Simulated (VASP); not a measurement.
Here is the system:

```
SnTe
1.0
    0.00000     3.23425     3.23425
    3.20223     0.00000     3.23425
    3.20223     3.23425     0.00000
Sn Te
1 1
Direct
  0.00000   0.00000   0.00000
  0.50000   0.50000   0.50000
```

All values below come from PBE GGA, VASP's PBE PAW potentials (set 64) (plane waves; VASP 6.6.1). Settings: 480 eV cut-off, 8×8×8 Γ-centred mesh, Gaussian smearing of 0.050 eV, potentials Sn_d Te.

Q: Predict the energy per atom (σ→0).

A: 
| Quantity | Result |
|---|---|
| energy per atom (σ→0) | -364.7 kJ/mol of atoms |

Only differences to runs with the same potentials and settings are physical.

The compound is SnTe in the rock salt structure, which distorts at low temperature. This cell was strained or had an atom moved on purpose.
